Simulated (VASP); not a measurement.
```xyz
2
Lattice="2.9165 0.0000 0.0000 0.0000 2.9165 0.0000 0.0000 0.0000 2.9165" Properties=species:S:1:pos:R:3 pbc="T T T"
Mn     0.0000     0.0000     0.0000
Pd     1.4583     1.4583     1.4583
```

Level of theory: LDA (Ceperley-Alder, Perdew-Zunger) with spin-orbit coupling, VASP's LDA PAW potentials (set 64) (plane waves; VASP 6.6.1). Numerical set-up: 400 eV cut-off, 11×11×11 Γ-centred mesh, Gaussian smearing of 0.050 eV, potentials Mn_pv Pd.

Question: The job: MnPd (space group Pm-3m), 2 atoms, LDA+SOC, non-magnetic static run with a band path, 400 eV, 11×11×11 Γ-centred mesh. Roughly how much core time does it take on a busy server core?

Answer: About 2 core-minutes (one run on a shared machine, a rough figure). It had 56 irreducible k-points, 30 bands, up to 924 plane waves and 13 electronic steps.

The structure comes from a computed database's MnPd entry (Pm-3m); how it stands against other phases isn't given here. It was relaxed first, which changed the volume by -18 %. The run started from zero moments and ended non-magnetic, whereas real MnPd has moments on Mn, so this small cell belongs to the non-magnetic state and isn't a prediction of the real volume.
